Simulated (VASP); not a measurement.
# B9HN9Cl in VASP: a series of runs

Runs on B9HN9Cl. Level: PBEsol. Tasks: single point, relaxation of the atoms.

Everything below comes from runs of VASP 6.6.1. Logs are shortened: lines on timing, memory, paths and dates and some standing lists are left out, and cuts for length are marked.

### 1 The structure

The cell holds a slab with vacuum, 20 atoms: a = 7.530 Å, b = 7.530 Å, c = 11.000 Å, α = 90.00°, β = 90.00°, γ = 120.00°.

The cell was built by a generator and needn't be a form met in nature.

### 2 Single point, PBEsol

The input, INCAR:

```
SYSTEM = B9HN9Cl
PREC     = Accurate       ! precision mode
ENCUT    = 520            ! plane-wave cutoff, eV
EDIFF    = 1E-7           ! SCF threshold, eV
ISMEAR   = -1             ! smearing method
SIGMA    = 0.05           ! smearing width, eV
LREAL    = Auto         
LASPH    = .True.         ! aspherical terms in the spheres
NELM     = 80             ! most SCF steps
ALGO     = Normal         ! electronic algorithm
ISIF     = 2              ! what is computed and relaxed
LWAVE    = .False.        ! write WAVECAR
LCHARG   = .False.        ! write CHGCAR
GGA      = PS             ! functional
NBANDS   = 56             ! bands
```

The input, KPOINTS:

```
regular mesh
0
Gamma
  2 2 1
  0 0 0
```

The input, POSCAR:

```
B9HN9Cl
1.0
    7.5300000000      0.0000000000      0.0000000000
   -3.7650000000      6.5211710000      0.0000000000
    0.0000000000      0.0000000000     11.0000000000
B N Cl H
9 9 1 1
Direct
   -0.0045110522     -0.0010535729      0.0933464543
   -0.0044626710      0.3339599474      0.0929034726
   -0.0048769994      0.6662350268      0.0915015567
    0.3282170717     -0.0006698409      0.0910517164
    0.3284346831      0.3328701264      0.0918468245
    0.3282224224      0.6662190569      0.0910284099
    0.6602715247     -0.0012047762      0.0921242827
    0.6615890096      0.3328304977      0.0914268619
    0.6615906510      0.6660542243      0.0916201771
    0.2171476376      0.1105259919      0.0918905542
    0.2171806750      0.4439625204      0.0916541043
    0.2171736859      0.7772536037      0.0909952132
    0.5504216939      0.1105347207      0.0904136463
    0.5505522618      0.4439284594      0.0914192237
    0.5504367861      0.7772053470      0.0906984811
    0.8837159747      0.1105715743      0.0974209363
    0.8839292978      0.4439937319      0.0915027737
    0.8839281807      0.7772880767      0.0919038305
    0.8292669311      0.1069152192      0.3999741605
    0.8601380357      0.1078097653      0.2825502200
```

Potentials or basis: VASP PAW PBE potentials, release 64 (B, N, Cl, H).

Launch:

```bash
$ cat potpaw_PBE.64/B/POTCAR potpaw_PBE.64/N/POTCAR potpaw_PBE.64/Cl/POTCAR potpaw_PBE.64/H/POTCAR > POTCAR
$ mpirun -np 1 vasp_std > vasp.out
```

OUTCAR:

```text
SYSTEM = B9HN9Cl
   PREC = Accurate
   ENCUT = 520
   EDIFF = 1E-7
   ISMEAR = -1
   LREAL = Auto
   LASPH = .True.
   NELM = 80
   ISIF = 2
   GGA = PS

 ion  position               nearest neighbor table
   1  0.995  0.999  0.093-  18 1.45  10 1.45  16 1.46
   2  0.996  0.334  0.093-  11 1.45  17 1.45  16 1.46
   3  0.995  0.666  0.092-  12 1.45  17 1.45  18 1.45
   4  0.328  0.999  0.091-  12 1.45  13 1.45  10 1.45
   5  0.328  0.333  0.092-  14 1.45  10 1.45  11 1.45
   6  0.328  0.666  0.091-  12 1.45  15 1.45  11 1.45
[... 10 lines left out ...]
  17  0.884  0.444  0.092-   2 1.45   3 1.45   8 1.45
  18  0.884  0.777  0.092-   1 1.45   3 1.45   9 1.45
  19  0.829  0.107  0.400-  20 1.31
  20  0.860  0.108  0.283-  19 1.31

  LATTYP: Found a hexagonal cell.
 ALAT       =     7.5300000000
 C/A-ratio  =     1.4608233732

  Lattice vectors:

 A1 = (   7.5300000000,   0.0000000000,   0.0000000000)
 A2 = (  -3.7650000000,   6.5211710000,   0.0000000000)
 A3 = (   0.0000000000,   0.0000000000,  11.0000000000)

Analysis of symmetry for initial positions (statically):
=====================================================================
 Subroutine PRICEL returns:
 Original cell was already a primitive cell.

 Routine SETGRP: Setting up the symmetry group for a
 hexagonal supercell.

 Subroutine GETGRP returns: Found  1 space group operations
 (whereof  1 operations were pure point group operations)
 out of a pool of 24 trial point group operations.

The static configuration has the point symmetry C_1 .

Analysis of symmetry for dynamics (positions and initial velocities):
=====================================================================
 Subroutine PRICEL returns:
 Original cell was already a primitive cell.

 Routine SETGRP: Setting up the symmetry group for a
 hexagonal supercell.

 Subroutine GETGRP returns: Found  1 space group operations
 (whereof  1 operations were pure point group operations)
 out of a pool of 24 trial point group operations.

The dynamic configuration has the point symmetry C_1 .

 Subroutine INISYM returns: Found  1 space group operations
 (whereof  1 operations are pure point group operations),
 and found     1 'primitive' translations

----------------------------------------------------------------------------------------

                                     Primitive cell

  volume of cell :     540.1486

  direct lattice vectors                    reciprocal lattice vectors
     7.530000000  0.000000000  0.000000000     0.132802125  0.076673346  0.000000000
    -3.765000000  6.521171000  0.000000000     0.000000000  0.153346692  0.000000000
     0.000000000  0.000000000 11.000000000     0.000000000  0.000000000  0.090909091

  length of vectors
     7.530000000  7.529999748 11.000000000     0.153346687  0.153346692  0.090909091

  position of ions in fractional coordinates (direct lattice)
     0.995488948  0.998946427  0.093346454
     0.995537329  0.333959947  0.092903473
     0.995123001  0.666235027  0.091501557
     0.328217072  0.999330159  0.091051716
     0.328434683  0.332870126  0.091846825
     0.328222422  0.666219057  0.091028410
[... 12 lines left out ...]
     0.829266931  0.106915219  0.399974161
     0.860138036  0.107809765  0.282550220

  ion indices of the primitive-cell ions
   primitive index   ion index
                 1           1
                 2           2
                 3           3
                 4           4
                 5           5
                 6           6
[... 12 lines left out ...]
                19          19
                20          20

----------------------------------------------------------------------------------------

 KPOINTS: regular mesh

Automatic generation of k-mesh.
 Grid dimensions read from file:
 generate k-points for:    2    2    1

 Generating k-lattice:

  Cartesian coordinates                     Fractional coordinates (reciprocal lattice)
     0.066401062  0.038336673  0.000000000     0.500000000  0.000000000  0.000000000
     0.000000000  0.076673346  0.000000000     0.000000000  0.500000000  0.000000000
     0.000000000  0.000000000  0.090909091     0.000000000  0.000000000  1.000000000

  Length of vectors
     0.076673343  0.076673346  0.090909091

  Shift w.r.t. Gamma in fractional coordinates (k-lattice)
     0.000000000  0.000000000  0.000000000

 Subroutine IBZKPT returns following result:
 ===========================================

 Found      4 irreducible k-points:

 Following reciprocal coordinates:
            Coordinates               Weight
  0.000000  0.000000  0.000000      1.000000
  0.500000 -0.000000  0.000000      1.000000
  0.000000  0.500000  0.000000      1.000000
  0.500000  0.500000  0.000000      1.000000
   k-points           NKPTS =      4   k-points in BZ     NKDIM =      4   number of bands    NBANDS=     56
   number of dos      NEDOS =    301   number of ions     NIONS =     20
   total plane-waves  NPLWV = 263424
   dimension x,y,z NGX =    56 NGY =   56 NGZ =   84
   dimension x,y,z NGXF=   112 NGYF=  112 NGZF=  168
   ions per type =               9   9   1   1
   NGX,Y,Z   is equivalent  to a cutoff of  12.36, 12.36, 12.70 a.u.
   NGXF,Y,Z  is equivalent  to a cutoff of  24.73, 24.73, 25.39 a.u.
 SYSTEM =  B9HN9Cl
   PREC   = accura    normal or accurate (medium, high low for compatibility)
   ISTART =      0    job   : 0-new  1-cont  2-samecut
   ICHARG =      2    charge: 1-file 2-atom 10-const
   ISPIN  =      1    spin polarized calculation?
   LNONCOLLINEAR =      F non collinear calculations
   LSORBIT =      F    spin-orbit coupling
   LASPH  =      T    aspherical Exc in radial PAW
   ENCUT  =  520.0 eV  38.22 Ry    6.18 a.u.  14.00 14.00 20.45*2*pi/ulx,y,z
   NELM   =     80;   NELMIN=  2; NELMDL= -5     # of ELM steps
   EDIFF  = 0.1E-06   stopping-criterion for ELM
   LREAL  =      T    real-space projection
   EDIFFG = 0.1E-05   stopping-criterion for IOM
   NSW    =      0    number of steps for IOM
   IBRION =     -1    ionic relax: 0-MD 1-quasi-New 2-CG
   NFREE  =      0    steps in history (QN), initial steepest desc. (CG)
   ISIF   =      2    stress and relaxation
   ISYM   =      2    0-nonsym 1-usesym 2-fastsym
   POTIM  = 0.5000    time-step for ionic-motion
   TEBEG  =    0.0;   TEEND  =   0.0 temperature during run
   PSTRESS=    0.0 pullay stress
   NELECT =      80.0000    total number of electrons
   NUPDOWN=      -1.0000    fix difference up-down
   EMIN   =  10.00;   EMAX   =-10.00  energy-range for DOS
   EFERMI =   0.00;   METHOD = LEGACY
   ISMEAR =    -1;   SIGMA  =   0.05  broadening in eV -4-tet -1-fermi 0-gaus
   EFERMI_NEDOS =   21; number of points for ismear=-14 and -15
   IALGO  =     38    algorithm
   IMIX   =      4    mixing-type and parameters
     AMIX     =   0.40;   BMIX     =  1.00
     AMIX_MAG =   1.60;   BMIX_MAG =  1.00
  volume/ion in A,a.u.               =      27.01       182.26
  Fermi-wavevector in a.u.,A,eV,Ry     =   0.866165  1.636814 10.207649  0.750241
  Thomas-Fermi vector in A             =   1.984514
   LORBIT       =      0    0 simple, 1 ext, 2 COOP (PROOUT), +10 PAW based schemes
   GGA     = PS    functional components
   LHFCALC =     F    Hartree Fock is set to
   AEXX    =    0.0000 exact exchange contribution
   IVDW    =     0    specifies the selected vdW correction
   LEPSILON=     F    determine dielectric tensor
   LRPA    =     F    only Hartree local field effects (RPA)
 non-spin polarized calculation
  energy-cutoff  :      520.00
  volume of cell :      540.15
 maximum number of plane-waves:     14526
   NGX = 29   NGY = 29   NGZ = 41

 number of electron      80.0000002 magnetization

 Free energy of the ion-electron system (eV)
  ---------------------------------------------------
  ext. energy  EPLUGINS =         0.00000000
  ---------------------------------------------------
  free energy    TOTEN  =      -170.68534459 eV

  energy without entropy =     -170.68534459  energy(sigma->0) =     -170.68534459

 E-fermi :  -2.2063     XC(G=0):  -4.4619

 val. band max:       -3.4082120315   @ k =   0.0000   0.0000   0.0000
 cond. band min:       1.1755685492   @ k =   0.0000   0.0000   0.0000
 fundamental gap:      4.5837805807
 Fermi energy:        -2.2062850891

 k-point     1 :       0.0000    0.0000    0.0000
  band No.  band energies     occupation
      1     -21.0289      2.00000
      2     -19.1808      2.00000
      3     -19.0776      2.00000
      4     -19.0765      2.00000
      5     -19.0660      2.00000
      6     -19.0648      2.00000
[... 44 lines left out ...]
     51       3.6382      0.00000
     52       3.6506      0.00000

 k-point     2 :       0.5000   -0.0000    0.0000
  band No.  band energies     occupation
      1     -20.5293      2.00000
      2     -20.4757      2.00000
      3     -19.5288      2.00000
      4     -19.5027      2.00000
      5     -18.1177      2.00000
      6     -18.0201      2.00000
[... 44 lines left out ...]
     51       4.1707      0.00000
     52       4.2840      0.00000

 k-point     3 :       0.0000    0.5000    0.0000
  band No.  band energies     occupation
      1     -20.5295      2.00000
      2     -20.4754      2.00000
      3     -19.5289      2.00000
      4     -19.5026      2.00000
      5     -18.1181      2.00000
      6     -18.0191      2.00000
[... 44 lines left out ...]
     51       4.1716      0.00000
     52       4.2969      0.00000

 k-point     4 :       0.5000    0.5000    0.0000
  band No.  band energies     occupation
      1     -20.5299      2.00000
      2     -20.4750      2.00000
      3     -19.5291      2.00000
      4     -19.5026      2.00000
      5     -18.1180      2.00000
      6     -18.0188      2.00000
[... 44 lines left out ...]
     51       4.1704      0.00000
     52       4.2821      0.00000
 [bands above 52 left out]

------------------------ aborting loop because EDIFF is reached ----------------------------------------

  FORCE on cell =-STRESS in cart. coord.  units (eV):
  Direction    XX          YY          ZZ          XY          YZ          ZX
  --------------------------------------------------------------------------------------
  -------------------------------------------------------------------------------------
  Total       -2.2637863     -2.2466648     -0.2810598      0.0095312      0.0117296      0.0622208
  in kB       -6.7147952     -6.6640097     -0.8336735      0.0282712      0.0347921      0.1845581
  external PRESSURE =      -4.7374928 kB  Pullay stress =       0.0000000 kB

 VOLUME and BASIS-vectors are now :
 -----------------------------------------------------------------------------
  energy-cutoff  :      520.00
  volume of cell :      540.15
      direct lattice vectors                 reciprocal lattice vectors
     7.530000000  0.000000000  0.000000000     0.132802125  0.076673346  0.000000000
    -3.765000000  6.521171000  0.000000000     0.000000000  0.153346692  0.000000000
     0.000000000  0.000000000 11.000000000     0.000000000  0.000000000  0.090909091

 POSITION                                       TOTAL-FORCE (eV/Angst)
 -----------------------------------------------------------------------------------
      3.73500      6.51430      1.02681        -0.002501      0.002614     -0.004005
      6.23904      2.17781      1.02194        -0.002977     -0.002296      0.011807
      4.98490      4.34463      1.00652         0.003408     -0.002430     -0.001263
     -1.29100      6.51680      1.00157        -0.009834     -0.003306     -0.005345
      1.21986      2.17070      1.01032        -0.005518     -0.002608      0.000003
     -0.03680      4.34453      1.00131        -0.008096     -0.007966     -0.003937
[... 12 lines left out ...]
      5.84184      0.69721      4.39972         0.028716     -0.000981     -0.092516
      6.07094      0.70305      3.10805        -0.016460      0.006237      0.119596
 -----------------------------------------------------------------------------------
    total drift:                                0.002347      0.000094      0.005327

  FREE ENERGIE OF THE ION-ELECTRON SYSTEM (eV)
  ---------------------------------------------------
  free  energy   TOTEN  =      -170.6853445898 eV

  energy  without entropy=     -170.6853445897  energy(sigma->0) =     -170.68534459
```

Run time: 2.2 min. Hardware: 1 thread of Intel Xeon 6975P-C (Granite Rapids), shared host; peak memory 0.59 GiB.

Results:

```
Free energy            : -170.6853 eV
Largest force          : 0.121 eV/Å
Band gap on the k mesh : 4.58 eV, direct
```

Forces on the atoms (eV/Å):
```
B   -0.003  0.003 -0.004
B   -0.003 -0.002  0.012
B    0.003 -0.002 -0.001
B   -0.010 -0.003 -0.005
B   -0.006 -0.003  0.000
B   -0.008 -0.008 -0.004
B    0.018  0.016 -0.012
B    0.001  0.007 -0.002
B    0.004 -0.004 -0.004
N    0.002  0.014 -0.002
N    0.012 -0.004 -0.005
N    0.004  0.002  0.003
N   -0.001  0.005  0.022
N   -0.003 -0.001  0.003
N    0.004 -0.004  0.017
N   -0.003 -0.008 -0.039
N   -0.011 -0.008 -0.005
N   -0.014 -0.005 -0.001
Cl   0.029 -0.001 -0.093
H   -0.016  0.006  0.120
```

Caveat: the k mesh is coarse (spacing up to 0.48 Å⁻¹), so the values aren't converged; the PAW data sets were made with another functional, which shifts forces and pressure a little. As with any semilocal functional, this PBEsol gap is likely too small.

(Part 1 of 2 ends here.)
